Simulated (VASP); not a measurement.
# SnAs: structure and properties in VASP, part 2 of 4

How well does PBEsol reproduce what experiment finds for SnAs? The cell is relaxed first, and properties follow on it. The start is a computed cell from the Materials Project.

VASP 6.6.1, plane waves and PAW; the level of theory is named at each step.

Still holding for the runs below: This run has no spin polarisation. Its electron count is odd, so without a moment it is a metal by construction. The k-mesh is coarse for a metal.

So far. Step 2 (Full relaxation (PBEsol)): It ends with forces that vanish by symmetry and a pressure of 0.01 GPa. Step 3 (Second relaxation): It ends with forces that vanish by symmetry and a pressure of -0.03 GPa. The volume moved by under 0.01 %: the run met its threshold at the first step. The relaxed cell has a = 5.717 Å (conventional setting).

### 4. Single point with fields (PBEsol)

Level of this step: PBEsol; plane waves and PAW (Sn_d, As) (VASP).

The relaxed cell gets a fresh self-consistent run, on a basis set for its own volume, to fix the density and to check the remaining stress.

Contents of INCAR:

```
SYSTEM = SnAs
PREC = Accurate
ENCUT = 400
EDIFF = 1E-06
NELM = 100
ISMEAR = 0
SIGMA = 0.05
LREAL = .FALSE.
ALGO = Normal
GGA = PS
NBANDS = 15
LORBIT = 11
LWAVE = .FALSE.
LCHARG = .TRUE.
ISIF = 2
LELF = .TRUE.
LVHAR = .TRUE.
```

Contents of POSCAR:

```
SnAs
1.0
    0.0000000000      2.8585767156      2.8585767156
    2.8585767156      0.0000000000      2.8585767156
    2.8585767156      2.8585767156      0.0000000000
Sn As
1 1
Direct
    0.5000000000      0.5000000000      0.5000000000
    0.0000000000      0.0000000000      0.0000000000
```

Contents of KPOINTS:

```
Automatic mesh
0
Gamma
7 7 7
0 0 0
```

Potentials, in the order of the species: Sn_d and As (PBE family, release 64).

The run is started by

```console
> mpirun -np 2 vasp_std
```

The log of the run:

```text
[banner, memory and clock lines left out]
running    2 mpi-ranks, on    1 nodes
 distrk:  each k-point on    2 cores,    1 groups
 distr:  one band on    1 cores,    2 groups

 POSCAR found type information on POSCAR SnAs
 POSCAR found :  2 types and       2 ions
 [... a notice as in an earlier step ...]

 LDA part: xc-table for (Slater+PW92), standard interpolation
|                                                                             |
|           W    W    AA    RRRRR   N    N  II  N    N   GGGG   !!!           |
|           W    W   A  A   R    R  NN   N  II  NN   N  G    G  !!!           |
|           W    W  A    A  R    R  N N  N  II  N N  N  G       !!!           |
|           W WW W  AAAAAA  RRRRR   N  N N  II  N  N N  G  GGG   !            |
|           WW  WW  A    A  R   R   N   NN  II  N   NN  G    G                |
|           W    W  A    A  R    R  N    N  II  N    N   GGGG   !!!           |
|                                                                             |
|     The number of bands has been changed from the values supplied in        |
|     The orbitals not found in the WAVECAR file will be initialized with     |
|     random numbers, which is usually adequate. For correlated               |
|     calculations, however, you should redo the groundstate calculation.     |
|     I found NBANDS = 15. Now, NBANDS = 16.                                  |
|                                                                             |

 POSCAR, INCAR and KPOINTS ok, starting setup
 FFT: planning ... GRIDC
 FFT: planning ... GRID_SOFT
 FFT: planning ... GRID
 WAVECAR not read
 entering main loop
       N       E                     dE             d eps       ncg     rms          rms(c)
DAV:   1     0.983850873904E+02    0.98385E+02   -0.82500E+03   656   0.134E+03
DAV:   2    -0.186121793314E+01   -0.10025E+03   -0.97821E+02   688   0.309E+02
DAV:   3    -0.945429960404E+01   -0.75931E+01   -0.75557E+01   864   0.746E+01
DAV:   4    -0.960690018965E+01   -0.15260E+00   -0.15259E+00   720   0.118E+01
DAV:   5    -0.961101255838E+01   -0.41124E-02   -0.41123E-02   856   0.190E+00    0.275E+00
DAV:   6    -0.951014227579E+01    0.10087E+00   -0.17831E-01   952   0.445E+00    0.161E+00
DAV:   7    -0.950155182846E+01    0.85904E-02   -0.43285E-02   840   0.165E+00    0.525E-01
DAV:   8    -0.950052160384E+01    0.10302E-02   -0.43944E-03   800   0.692E-01    0.662E-02
DAV:   9    -0.950049186370E+01    0.29740E-04   -0.46025E-04   872   0.238E-01    0.571E-02
DAV:  10    -0.950049133858E+01    0.52512E-06   -0.39819E-05   776   0.459E-02    0.260E-02
DAV:  11    -0.950048850894E+01    0.28296E-05   -0.15373E-05   960   0.425E-02    0.363E-03
DAV:  12    -0.950048864133E+01   -0.13239E-06   -0.11308E-06   552   0.687E-03
   1 F= -.95004886E+01 E0= -.94991889E+01  d E =-.259947E-02
```

Run time: 6 s. Hardware: 2 MPI ranks of Intel Xeon Platinum 8259CL at 2.50GHz (Skylake/Cascade Lake), shared host; peak memory 0.25 GiB; 11 s of CPU time.

From OUTCAR (step 4):

```text
The static configuration has the point symmetry O_h .

 Found     20 irreducible k-points:

   k-points           NKPTS =     20   k-points in BZ     NKDIM =     20   number of bands    NBANDS=     16

   NELECT =      19.0000    total number of electrons

 E-fermi :   6.9580

 k-point     1 :       0.0000    0.0000    0.0000
  band No.  band energies     occupation
    ...
      6      -6.2629      2.00000
      7       4.2984      2.00000
      8       5.8616      2.00000
      9       5.8616      2.00000
     10       5.8616      2.00000
     11      12.4359      0.00000
     12      12.4359      0.00000
     13      12.4359      0.00000
     14      12.9520      0.00000
     15      12.9520      0.00000
    ...

 k-point     2 :       0.1429    0.0000    0.0000
  band No.  band energies     occupation
    ...
      6      -6.0184      2.00000
      7       2.6997      2.00000
      8       5.8910      2.00000
      9       5.8910      2.00000
     10       6.9687      0.76355
     11      11.1957      0.00000
     12      11.1957      0.00000
     13      11.2875      0.00000
     14      12.9695      0.00000
     15      13.5127      0.00000
    ...

  Total       -0.0094849     -0.0094849     -0.0094849      0.0000000     -0.0000000      0.0000000
  in kB       -0.3252839     -0.3252839     -0.3252839      0.0000000     -0.0000000      0.0000000
  external PRESSURE =      -0.3252839 kB  Pullay stress =       0.0000000 kB

  FREE ENERGIE OF THE ION-ELECTRON SYSTEM (eV)
  ---------------------------------------------------
  free  energy   TOTEN  =        -9.5004886413 eV

  energy  without entropy=       -9.4978891742  energy(sigma->0) =       -9.49918891

[... 10 parts as in an earlier step ...]

[... 4 further parts left out ...]
```

Numbers from this step:

- SCF cycles: 12
- bands: 16
- pressure: -0.03253 GPa

Valence electrons inside each PAW sphere by angular momentum. Sphere charges, by row:

| atom | s (e) | p (e) | d (e) | tot (e) |
| --- | --- | --- | --- | --- |
| Sn1 | 1.224 | 0.95 | 10.02 | 12.19 |
| As2 | 1.266 | 1.441 | 0.034 | 2.742 |

Electrostatic potential energy in the ac plane of the conventional cell at fractional y = 0.000, with atoms of Sn and As within 0.2 Å of it. With pseudopotentials it is smooth inside the atoms' cores, unlike the true potential.

Ten even steps from '_' (-95 eV) to '@' (2 eV), each cell a mean:
```
**++##@@@@%%--____..**@@@@%%++**
++**%%@@@@@@**----++%%@@@@@@##++
%%@@@@@@@@@@@@%%##%%@@@@@@@@@@%%
@@@@@@@@@@@@@@@@@@@@@@@@@@@@@@@@
@@@@@@@@@@@@@@@@@@@@@@@@@@@@@@@@
++##@@@@@@@@%%####%%@@@@@@@@%%**
..--##@@@@@@**++++++%%@@@@%%++..
__..++@@@@%%++**%%++##@@@@##--__
__..**@@@@%%++****++##@@@@%%--__
--++%%@@@@@@##++++**%%@@@@@@**--
##%%@@@@@@@@@@%%%%@@@@@@@@@@@@%%
@@@@@@@@@@@@@@@@@@@@@@@@@@@@@@@@
@@@@@@@@@@@@@@@@@@@@@@@@@@@@@@@@
##%%@@@@@@@@%%**++##@@@@@@@@%%##
++++%%@@@@%%++....--##@@@@@@**++
%%++##@@@@##--____..++@@@@%%++**
```
Columns run along a (5.7 Å; values clipped at the 3rd and 97th percentile), rows up along c (5.7 Å), edges of the conventional cell, whose origin can differ from the input's. Atoms in or near the plane, at fractional coordinates: Sn at (0.50, 0.00), Sn at (0.00, 0.50), As at (0.00, 0.00), As at (0.50, 0.50).

ELF in the ac plane of the conventional cell at fractional y = 0.000, with atoms of Sn and As within 0.2 Å of it. It is the smooth field of the valence electrons, not physical close to the nuclei.

Ten even steps from '_' (0.13) to '@' (0.82), each cell a mean:
```
##@@@@%%====::______----**@@@@##
@@@@@@**------::::------==##@@@@
@@%%**--..::--====--::..::==##@@
**++--____..--======::____::==**
==--::____--**%%%%##==..__..----
------::--**@@@@@@@@##==::::----
__::----++%%@@@@%%@@@@##==----__
..__--==**@@@@##**%%@@%%====::__
____----**@@@@####@@@@%%====::__
::------==##@@@@@@@@@@**------::
==--::..::==##@@@@%%**--..::--==
====::____::==****++--____..--==
%%##==..__..----==--::____--**%%
@@@@##==::::----------::--**@@@@
%%@@@@##==----____::----++%%@@@@
**%%@@%%====::__..__--==**@@@@##
```
Columns run along a (5.7 Å), rows up along c (5.7 Å), edges of the conventional cell, whose origin can differ from the input's. Atoms in or near the plane, at fractional coordinates: Sn at (0.50, 0.00), Sn at (0.00, 0.50), As at (0.00, 0.00), As at (0.50, 0.50).

Valence density in the ac plane of the conventional cell at fractional y = 0.000, with atoms of Sn and As within 0.2 Å of it. It is the smooth field of the valence electrons, not physical close to the nuclei.

Ten steps, logarithmic in the rise over the least value, from '_' (0 e/Å³) to '@' (11 e/Å³), each cell a mean:
```
::--==----==##@@@@%%++------==--
====--------++####**==------====
==----::::::--====----::::::----
----::::::::--------::::::::----
----::::::::--------::::::::----
++==--::::----======--::::--==++
%%##==------==----====------**%%
@@%%++----====::__--==----==##@@
@@%%++------==--::--==----==##@@
##**==------========--------++##
==----::::::----==----::::::--==
----::::::::--------::::::::----
----::::::::--------::::::::----
====--::::--==++++==--::::----==
--====------**%%%%##==------==--
__--==----==##@@@@%%++----====::
```
Columns run along a (5.7 Å), rows up along c (5.7 Å), edges of the conventional cell, whose origin can differ from the input's. Atoms in or near the plane, at fractional coordinates: Sn at (0.50, 0.00), Sn at (0.00, 0.50), As at (0.00, 0.00), As at (0.50, 0.50).

In this run the pressure is -0.03 GPa, small enough to go on; single stress components reach 0.03 GPa.

### 5. Band structure (PBEsol)

Levels along the symmetry lines show where the bands peak and cross; KPOINTS_OPT computes them in the converged potential.

Contents of INCAR:

```
SYSTEM = SnAs
PREC = Accurate
ENCUT = 400
EDIFF = 1E-06
NELM = 100
ISMEAR = 0
SIGMA = 0.05
LREAL = .FALSE.
ALGO = Normal
GGA = PS
NBANDS = 21
LORBIT = 11
LWAVE = .FALSE.
LCHARG = .FALSE.
KPAR = 2
```

POSCAR is that of step 4.

KPOINTS is that of step 4.

Contents of KPOINTS_OPT:

```
Line mode
16
Line-mode
Reciprocal
  0.00000000   0.00000000   0.00000000 GAMMA
  0.50000000   0.00000000   0.50000000 X

  0.50000000   0.00000000   0.50000000 X
  0.50000000   0.25000000   0.75000000 W

  0.50000000   0.25000000   0.75000000 W
  0.37500000   0.37500000   0.75000000 K

  0.37500000   0.37500000   0.75000000 K
  0.00000000   0.00000000   0.00000000 GAMMA

  0.00000000   0.00000000   0.00000000 GAMMA
  0.50000000   0.50000000   0.50000000 L

  0.50000000   0.50000000   0.50000000 L
  0.62500000   0.25000000   0.62500000 U

  0.62500000   0.25000000   0.62500000 U
  0.50000000   0.25000000   0.75000000 W

  0.50000000   0.25000000   0.75000000 W
  0.50000000   0.50000000   0.50000000 L

  0.50000000   0.50000000   0.50000000 L
  0.37500000   0.37500000   0.75000000 K

  0.62500000   0.25000000   0.62500000 U
  0.50000000   0.00000000   0.50000000 X
```

The run is started by

```console
> mpirun -np 2 vasp_std
```

The log of the run:

```text
[... set-up lines as in an earlier step ...]
 entering main loop
       N       E                     dE             d eps       ncg     rms          rms(c)
DAV:   1     0.121752486173E+03    0.12175E+03   -0.76820E+03   911   0.984E+02
DAV:   2     0.250248757004E+01   -0.11925E+03   -0.11353E+03   891   0.307E+02
DAV:   3    -0.931483431969E+01   -0.11817E+02   -0.11739E+02   968   0.726E+01
DAV:   4    -0.960530673695E+01   -0.29047E+00   -0.29036E+00   990   0.117E+01
DAV:   5    -0.961095469900E+01   -0.56480E-02   -0.56477E-02  1005   0.175E+00    0.276E+00
DAV:   6    -0.950999420018E+01    0.10096E+00   -0.13444E-01  1272   0.341E+00    0.161E+00
DAV:   7    -0.950156597995E+01    0.84282E-02   -0.39055E-02  1110   0.126E+00    0.524E-01
DAV:   8    -0.950052738173E+01    0.10386E-02   -0.40261E-03  1145   0.555E-01    0.700E-02
DAV:   9    -0.950049055785E+01    0.36824E-04   -0.39219E-04  1168   0.183E-01    0.591E-02
DAV:  10    -0.950049052540E+01    0.32450E-07   -0.38991E-05   998   0.368E-02    0.239E-02
DAV:  11    -0.950048840262E+01    0.21228E-05   -0.11691E-05  1219   0.317E-02    0.577E-03
DAV:  12    -0.950048868028E+01   -0.27766E-06   -0.11537E-06   792   0.558E-03
   1 F= -.95004887E+01 E0= -.94991890E+01  d E =-.259945E-02
 Start KPOINTS_OPT (optional k-point list driver)
k-point batch [1-20\160]
       N       E                     dE             ncg
DAV:   1     0.316492029641E+02   -0.67774E+04      932
DAV:   2    -0.238821148137E+04   -0.24199E+04      878
DAV:   3    -0.263414320882E+04   -0.24593E+03      971
DAV:   4    -0.264021746586E+04   -0.60743E+01     1008
DAV:   5    -0.264033761585E+04   -0.12015E+00     1084
DAV:   6    -0.264034270591E+04   -0.50901E-02     1135
DAV:   7    -0.264034285908E+04   -0.15317E-03     1181
DAV:   8    -0.264034286180E+04   -0.27143E-05      897
DAV:   9    -0.264034286189E+04   -0.94864E-07      721
[...]
k-point batch [141-160\160]
       N       E                     dE             ncg
DAV:   1    -0.305030842058E+03   -0.11909E+05      926
DAV:   2    -0.254523937810E+04   -0.22402E+04      873
DAV:   3    -0.275687817737E+04   -0.21164E+03     1044
DAV:   4    -0.276162191714E+04   -0.47437E+01     1049
DAV:   5    -0.276172491859E+04   -0.10300E+00     1009
DAV:   6    -0.276173014756E+04   -0.52290E-02     1207
DAV:   7    -0.276173024776E+04   -0.10020E-03     1062
DAV:   8    -0.276173024858E+04   -0.82249E-06      902
```

The job ended after 32 s (2 MPI ranks; peak memory 0.32 GiB; 62 s of CPU time).

From OUTCAR (step 5):

```text
   k-points           NKPTS =     20   k-points in BZ     NKDIM =     20   number of bands    NBANDS=     21

   NELECT =      19.0000    total number of electrons

 E-fermi :   6.9580

 k-point     2 :       0.1429    0.0000    0.0000
  band No.  band energies     occupation
    ...
      6      -6.0184      2.00000
      7       2.6997      2.00000
      8       5.8910      2.00000
      9       5.8910      2.00000
     10       6.9686      0.76345
     11      11.1957      0.00000
     12      11.1957      0.00000
     13      11.2875      0.00000
     14      12.9695      0.00000
     15      13.5127      0.00000
    ...

  Total       -0.0082634     -0.0082634     -0.0082634     -0.0000000      0.0000000     -0.0000000
  in kB       -0.2833932     -0.2833932     -0.2833932     -0.0000000      0.0000000     -0.0000000
  external PRESSURE =      -0.2833932 kB  Pullay stress =       0.0000000 kB

 POSITION                                       TOTAL-FORCE (eV/Angst)
 -----------------------------------------------------------------------------------
      2.85858      2.85858      2.85858        -0.000000     -0.000000     -0.000000
      0.00000      0.00000      0.00000         0.000000      0.000000      0.000000
 -----------------------------------------------------------------------------------
    total drift:                                0.000000      0.000000      0.000000

  FREE ENERGIE OF THE ION-ELECTRON SYSTEM (eV)
  ---------------------------------------------------
  free  energy   TOTEN  =        -9.5004886803 eV

  energy  without entropy=       -9.4978892350  energy(sigma->0) =       -9.49918896

[... 9 parts as in an earlier step ...]

[... 7 further parts left out ...]
```

Spin-orbit coupling is off here; it can split and shift levels that hold much weight on Sn by tenths of an eV or more.

This step gave:

```
bands    : 21
pressure : -0.02834 GPa
```

The electronic bands at the labelled points (eV, zero at the Fermi level; # counts the bands kept in this run):

| point | #1 | #2 | #3 | #4 | #5 | #6 | #7 | #8 |
| --- | --- | --- | --- | --- | --- | --- | --- | --- |
| Γ | -2.66 | -1.10 | -1.10 | -1.10 | 5.48 | 5.48 | 5.48 | 5.99 |
| 0.53 of the way | -5.41 | -2.50 | -2.50 | -1.49 | 3.55 | 4.53 | 6.12 | 6.12 |
| X | -5.87 | -5.55 | -3.32 | -3.32 | 2.66 | 7.55 | 7.55 | 9.06 |
| 0.53 of the way | -6.57 | -5.57 | -3.95 | -1.43 | 3.80 | 4.89 | 7.92 | 8.09 |
| W | -7.09 | -4.87 | -4.87 | 0.91 | 2.16 | 5.94 | 5.94 | 8.85 |
| 0.47 of the way | -7.16 | -5.20 | -4.01 | -0.25 | 3.30 | 5.05 | 7.08 | 7.69 |
| K | -7.22 | -5.34 | -2.68 | -1.82 | 4.50 | 5.05 | 6.15 | 7.73 |
| 0.53 of the way | -6.04 | -2.75 | -0.36 | 1.75 | 1.80 | 2.03 | 5.01 | 6.95 |
| Γ | -2.66 | -1.10 | -1.10 | -1.10 | 5.48 | 5.48 | 5.48 | 5.99 |
| 0.47 of the way | -5.66 | -1.00 | -1.00 | 0.57 | 3.16 | 3.16 | 3.53 | 6.38 |
| L | -8.53 | -0.62 | -0.62 | 0.84 | 1.35 | 1.35 | 2.38 | 9.79 |
| 0.47 of the way | -8.19 | -3.09 | -1.61 | -0.43 | 2.80 | 3.04 | 5.38 | 7.74 |
| U | -7.22 | -5.34 | -2.68 | -1.82 | 4.50 | 5.05 | 6.15 | 7.73 |
| 0.47 of the way | -7.17 | -5.24 | -3.83 | -0.49 | 3.52 | 4.98 | 7.22 | 7.47 |
| W | -7.09 | -4.87 | -4.87 | 0.91 | 2.16 | 5.94 | 5.94 | 8.85 |
| 0.47 of the way | -7.95 | -3.57 | -3.06 | 0.69 | 1.63 | 4.95 | 6.15 | 7.61 |
| L | -8.53 | -0.62 | -0.62 | 0.84 | 1.35 | 1.35 | 2.38 | 9.79 |
| 0.53 of the way | -8.09 | -3.49 | -1.78 | -0.65 | 3.11 | 3.40 | 5.87 | 7.39 |
| K | -7.22 | -5.34 | -2.68 | -1.82 | 4.50 | 5.05 | 6.15 | 7.73 |
| jump to U | -7.22 | -5.34 | -2.68 | -1.82 | 4.50 | 5.05 | 6.15 | 7.73 |
| 0.47 of the way | -6.30 | -5.72 | -3.14 | -2.69 | 3.28 | 6.54 | 6.96 | 8.61 |
| X | -5.87 | -5.55 | -3.32 | -3.32 | 2.66 | 7.55 | 7.55 | 9.06 |

Of the projections kept (Sn, As), the largest for each band there, as a share of the weight inside these atoms' spheres; weight between the spheres isn't counted:

| point | #1 | #2 | #3 | #4 | #5 | #6 | #7 | #8 |
| --- | --- | --- | --- | --- | --- | --- | --- | --- |
| Γ | Sn 0.56 | As 0.69 | As 0.69 | As 0.69 | Sn 0.78 | Sn 0.78 | Sn 0.78 | Sn 0.63 |
| X | Sn 0.52 | Sn 0.84 | As 0.56 | As 0.56 | Sn 0.68 | Sn 0.57 | Sn 0.57 | As 0.71 |
| W | Sn 0.90 | Sn 0.50 | Sn 0.50 | As 0.68 | Sn 0.83 | As 0.74 | As 0.74 | Sn 0.64 |
| K | Sn 0.87 | Sn 0.51 | As 0.58 | Sn 0.61 | As 0.69 | Sn 0.61 | Sn 0.71 | As 0.79 |
| Γ | Sn 0.56 | As 0.69 | As 0.69 | As 0.69 | Sn 0.78 | Sn 0.78 | Sn 0.78 | Sn 0.63 |
| L | Sn 0.83 | As 0.87 | As 0.87 | Sn 0.57 | Sn 0.91 | Sn 0.91 | Sn 0.61 | As 0.73 |

The electronic bands as a text plot (rows in eV, shown from -8.0 to 6.0 only):

```
    5.7 |* **      *  *     *    **               * **     *  *
    5.1 |**   *      * **    ***** *        *  ***
    4.5 |  * *      *   ***         *         **     **   * **
    4.0 |   *       *     *     *    *     * *  *           * *
    3.4 | *  **    *   *   *         **               ** * *   *
    2.8 |  **  ****  *     **  *      *** * *    *              *
    2.2 |             *     ***        * * *      **   ** *
    1.6 |                    **         ***         *** **
    1.0 |  *          *      * *       ****       ***  **
    0.5 | * *        *      *        **    *     *   **  *
   -0.1 |              *   *    *   *                     *
   -0.7 |*          *       ****** *  ***** *   *       ** *
   -1.3 |**  *          ****    ******     * **        * ** *
   -1.9 |  **      *      *    *           *** *      *    * *
   -2.5 |    **          *    *   *           **     **   * ***
   -3.0 |*     ****     *    *   * *        *        *        ***
   -3.6 | *    *  **        *   *               *   *      *
   -4.2 |  *        *  *   *        *        *   * **
   -4.8 |   *   *    **   *    *              *  ***        *
   -5.4 |    **  *  ** ***    *      *         **            ** *
   -6.0 |      *****                  *                        **
   -6.5 |          **        *
   -7.1 |            ****   *          *       *****         **
   -7.7 |                ***            *    **     *       *
         Γ       X    W  K        Γ      L     U  W     L   K|U X
```

There is no gap at this level.

(Continued in part 3 of 4.)

[Lines on the potential files, build, host, timing and source positions are cut from VASP's logs without a mark.]

[Logs are printed without paths, hosts, clocks, repeated set-up lines and the standing remarks that a program may print on its own settings, such as how far it seeks lower states.]

[Hosts, paths, dates, database ids (printed as entryN), source tags and the programs' standing remarks are cut or masked in the printed files.]

[A measured line is paired with the nearest computed mode of its activity, which favours agreement.]

[In band tables of VASP the shares of atoms and orbitals are scaled to a sum of 1 inside the atoms' spheres.]
